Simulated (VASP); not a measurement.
Output of a VASP run:

File OUTCAR:
```
 ion  position               nearest neighbor table
   1  0.000  0.000  0.000-   2 2.56   3 2.56   3 2.56   2 2.56   3 2.56   2 2.56
   2  0.333  0.667  0.258-   1 2.56   1 2.56   1 2.56
   3  0.667  0.333  0.742-   1 2.56   1 2.56   1 2.56
  LATTYP: Found a hexagonal cell.
 ALAT       =     3.6314708004
 C/A-ratio  =     1.5680221338
 Subroutine PRICEL returns:
 Original cell was already a primitive cell.
 Subroutine GETGRP returns: Found 12 space group operations
The static configuration has the point symmetry D_3d.
The dynamic configuration has the point symmetry D_3d.
 Subroutine INISYM returns: Found 12 space group operations
 Subroutine IBZKPT returns following result:
 Found     50 irreducible k-points:

 Following reciprocal coordinates:
            Coordinates               Weight
  0.000000  0.000000  0.000000      1.000000
  0.111111  0.000000  0.000000      6.000000
  0.222222  0.000000  0.000000      6.000000
  0.333333  0.000000  0.000000      6.000000
  0.444444  0.000000  0.000000      6.000000
  0.111111  0.111111  0.000000      6.000000
  0.222222  0.111111  0.000000     12.000000
  0.333333  0.111111  0.000000     12.000000
  0.444444  0.111111  0.000000      6.000000
  0.222222  0.222222  0.000000      6.000000
  0.333333  0.222222  0.000000     12.000000
  0.333333  0.333333  0.000000      2.000000
  0.000000  0.000000  0.200000      2.000000
  0.111111  0.000000  0.200000      6.000000
  0.000000  0.111111  0.200000      6.000000
  0.222222  0.000000  0.200000      6.000000
  0.000000  0.222222  0.200000      6.000000
  0.333333  0.000000  0.200000      6.000000
  0.000000  0.333333  0.200000      6.000000
  0.444444  0.000000  0.200000      6.000000
  0.000000  0.444444  0.200000      6.000000
  0.111111  0.111111  0.200000     12.000000
  0.222222  0.111111  0.200000     12.000000
 -0.111111  0.333333  0.200000     12.000000
  0.333333  0.111111  0.200000     12.000000
 -0.111111  0.444444  0.200000     12.000000
  0.444444  0.111111  0.200000     12.000000
  0.222222  0.222222  0.200000     12.000000
  0.333333  0.222222  0.200000     12.000000
 -0.222222 -0.444444  0.200000     12.000000
  0.333333  0.333333  0.200000      4.000000
  0.000000  0.000000  0.400000      2.000000
  0.111111  0.000000  0.400000      6.000000
  0.000000  0.111111  0.400000      6.000000
  0.222222  0.000000  0.400000      6.000000
  0.000000  0.222222  0.400000      6.000000
  0.333333  0.000000  0.400000      6.000000
  0.000000  0.333333  0.400000      6.000000
  0.444444  0.000000  0.400000      6.000000
  0.000000  0.444444  0.400000      6.000000
   k-points           NKPTS =     50   k-points in BZ     NKDIM =     50   number of bands    NBANDS=     17
   number of dos      NEDOS =    601   number of ions     NIONS =      3
   total plane-waves  NPLWV =  32928
   dimension x,y,z NGX =    28 NGY =   28 NGZ =   42
   dimension x,y,z NGXF=    56 NGYF=   56 NGZF=   84
   ions per type =               1   2
   PREC   = accura    normal or accurate (medium, high low for compatibility)
   ISTART =      0    job   : 0-new  1-cont  2-samecut
   ICHARG =      2    charge: 1-file 2-atom 10-const
   ISPIN  =      1    spin polarized calculation?
   LNONCOLLINEAR =      F non collinear calculations
   LSORBIT =      F    spin-orbit coupling
   INIWAV =      1    electr: 0-lowe 1-rand  2-diag
   ENCUT  =  520.0 eV  38.22 Ry    6.18 a.u.   6.75  6.75 10.59*2*pi/ulx,y,z
   NELM   =    100;   NELMIN=  2; NELMDL= -5     # of ELM steps
   EDIFF  = 0.1E-06   stopping-criterion for ELM
   LREAL  =      F    real-space projection
   NLSPLINE    = F    spline interpolate recip. space projectors
   LMAXMIX     =    4 max onsite mixed and CHGCAR
   VOSKOWN=      0    Vosko Wilk Nusair interpolation
   EDIFFG = 0.1E-05   stopping-criterion for IOM
   NSW    =      0    number of steps for IOM
...
```

**OSZICAR**
```
       N       E                     dE             d eps       ncg     rms          rms(c)
DAV:   1     0.200284556200E+03    0.20028E+03   -0.12829E+04  1719   0.185E+03
DAV:   2     0.718857670300E+01   -0.19310E+03   -0.19006E+03  1845   0.417E+02
DAV:   3    -0.148150118343E+02   -0.22004E+02   -0.21573E+02  2143   0.126E+02
DAV:   4    -0.155741545476E+02   -0.75914E+00   -0.75792E+00  2186   0.242E+01
DAV:   5    -0.155921956372E+02   -0.18041E-01   -0.18039E-01  2577   0.379E+00    0.892E+00
DAV:   6    -0.151226960273E+02    0.46950E+00   -0.11027E+00  2587   0.121E+01    0.627E+00
DAV:   7    -0.150773614863E+02    0.45335E-01   -0.27182E-01  2257   0.361E+00    0.176E+00
DAV:   8    -0.150726938909E+02    0.46676E-02   -0.25677E-02  2233   0.171E+00    0.607E-01
DAV:   9    -0.150723142519E+02    0.37964E-03   -0.18390E-03  2125   0.353E-01    0.137E-01
DAV:  10    -0.150723047192E+02    0.95327E-05   -0.29299E-04  2365   0.137E-01    0.723E-02
DAV:  11    -0.150723052536E+02   -0.53435E-06   -0.29217E-05  2107   0.362E-02    0.117E-02
DAV:  12    -0.150723048301E+02    0.42347E-06   -0.20320E-06  2363   0.115E-02    0.942E-03
DAV:  13    -0.150723049374E+02   -0.10732E-06   -0.59333E-07  2188   0.795E-03    0.154E-03
DAV:  14    -0.150723049335E+02    0.39240E-08   -0.62966E-08  1277   0.197E-03
   1 F= -.15072305E+02 E0= -.15072305E+02  d E =0.000000E+00
```

### OUTCAR
```
------------------------ aborting loop because EDIFF is reached ----------------------------------------
  FORCE on cell =-STRESS in cart. coord.  units (eV):
  Direction    XX          YY          ZZ          XY          YZ          ZX
  --------------------------------------------------------------------------------------
  Total        0.0020600      0.0020600     -0.0012690      0.0000000     -0.0000000      0.0000000
  in kB        0.0507518      0.0507518     -0.0312645      0.0000000     -0.0000000      0.0000000
  external PRESSURE =       0.0234130 kB  Pullay stress =       0.0000000 kB
  volume of cell :       65.03
      direct lattice vectors                 reciprocal lattice vectors
     1.815735282 -3.144946034  0.000000000     0.275370537 -0.158985240  0.000000000
     1.815735282  3.144946034  0.000000000     0.275370537  0.158985240  0.000000000
     0.000000000  0.000000000  5.694226593     0.000000000  0.000000000  0.175616475
  FREE ENERGIE OF THE ION-ELECTRON SYSTEM (eV)
  ---------------------------------------------------
  free  energy   TOTEN  =       -15.0723049335 eV

  energy  without entropy=      -15.0723049335  energy(sigma->0) =      -15.07230493

 total charge

# of ion       s       p       d       tot
------------------------------------------
    1        1.041   1.089  10.152  12.282
    2        1.367   2.323   0.000   3.690
    3        1.367   2.323   0.000   3.690
--------------------------------------------------
tot          3.774   5.735  10.152  19.661
```
(Selected blocks of OUTCAR.)

### POSCAR
```
SnS2
1
    1.8157352825    -3.1449460342     0.0000000000
    1.8157352825     3.1449460342     0.0000000000
    0.0000000000     0.0000000000     5.6942265932
Sn S
1 2
Direct
  0.0000000000   0.0000000000   0.0000000000
  0.3333330000   0.6666670000   0.2576182237
  0.6666670000   0.3333330000   0.7423817763
```

### Question
Reconstruct the remaining input files.

### Answer
This is not unique; one that fits is the input of the run itself, LDA (Ceperley-Alder, Perdew-Zunger), plane waves, VASP's LDA PAW potentials (set 64).

### KPOINTS
```
K-points
0
G
 9 9 5
```

**INCAR**
```
! general
SYSTEM  = SnS2
PREC    = Accurate
ENCUT   = 520   ! plane-wave cut-off (eV)
LREAL   = .FALSE.
LASPH   = .TRUE.

! electronic loop
EDIFF   = 1E-7
NELM    = 100
ALGO    = Normal
LMAXMIX = 4   ! l cut-off of mixed one-centre charges

! smearing
ISMEAR  = -5

! ions
ISIF    = 2

! output
LWAVE   = .FALSE.
LCHARG  = .TRUE.
LORBIT  = 11   ! lm-projected
NEDOS   = 601
```

POTCAR, in this order: Sn_d S (LDA.64 set). Program: vasp_std.

The compound is SnS2 in the 1T layered structure. It was relaxed first.
